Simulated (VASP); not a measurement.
VASP runs on SbN (space group P3_221) share one base input (PBE GGA, plane waves, VASP's PBE PAW potentials (set 64)) and change the settings named in each case.

INCAR:
```
# general
SYSTEM  = SbN
PREC    = Accurate
ENCUT   = 400
LREAL   = F
LASPH   = T

# electronic loop
EDIFF   = 1E-6
NELM    = 100
ALGO    = Normal
LMAXMIX = 4

# smearing
ISMEAR  = -1
SIGMA   = 0.05

# functional
GGA     = PE

# ions
ISIF    = 2

# output
LWAVE   = F
LCHARG  = F
```

### POSCAR
```
SbN
1
    3.5684870000     0.0000000000     0.0000000000
   -1.7842440000     3.0904010000     0.0000000000
    0.0000000000     0.0000000000     8.1752370000
Sb N
3 3
Direct
  0.7198000000   0.0000000000   0.6666670000
  0.0000000000   0.7198000000   0.3333330000
  0.2802000000   0.2802000000   0.0000000000
  0.4889000000   0.0000000000   0.1666670000
  0.0000000000   0.4889000000   0.8333330000
  0.5111000000   0.5111000000   0.5000000000
```

File KPOINTS:
```
Automatic mesh
0
Gamma
6 6 3
0 0 0
```

POTCAR, in this order: Sb N (PBE.64 set). Program: vasp_std.

```
change                                                                                                                                                              E(σ→0) (eV/atom)  pressure (GPa)  −TS (eV)
------------------------------------------------------------------------------------------------------------------------------------------------------------------  ----------------  --------------  --------
base run                                                                                                                                                                     -4.8652           18.90   -0.0348
GGA = PS                                                                                                                                                                     -5.3514           14.02   -0.0346
GGA_COMPAT = .FALSE., LNONCOLLINEAR = .TRUE., LSORBIT = .TRUE., MAGMOM = 0.0 0.0 0.0 0.0 0.0 0.0 0.0 0.0 0.0 0.0 0.0 0.0 0.0 0.0 0.0 0.0 0.0 0.0, program vasp_ncl           -4.8910             ___   -0.0346
KPOINTS 4×4×2 Γ-centred mesh                                                                                                                                                 -4.8931           18.18   -0.0627
```

Task: Some entries are withheld; supply them.

Result: 
- GGA_COMPAT = .FALSE., LNONCOLLINEAR = .TRUE., LSORBIT = .TRUE., MAGMOM = 0.0 0.0 0.0 0.0 0.0 0.0 0.0 0.0 0.0 0.0 0.0 0.0 0.0 0.0 0.0 0.0 0.0 0.0, program vasp_ncl, pressure (GPa): 18.89

Energies of different potentials or functionals have different zeros.  Unless said otherwise, spin-orbit coupling is left out, though it shifts the bands of the heavy elements here. At 400 eV the pressure can carry a Pulay error.

Left out are runs that ran out of time, are held back, or changed the cell or the kind of run, fixed moments of cells without a moment, rows past the twelfth, gaps on odd meshes, pressures of charged cells and columns that move by less than the noise.

The structure was generated: SbN was put into an ordered model structure, which need not be its known phase. The cell was not relaxed at this level.
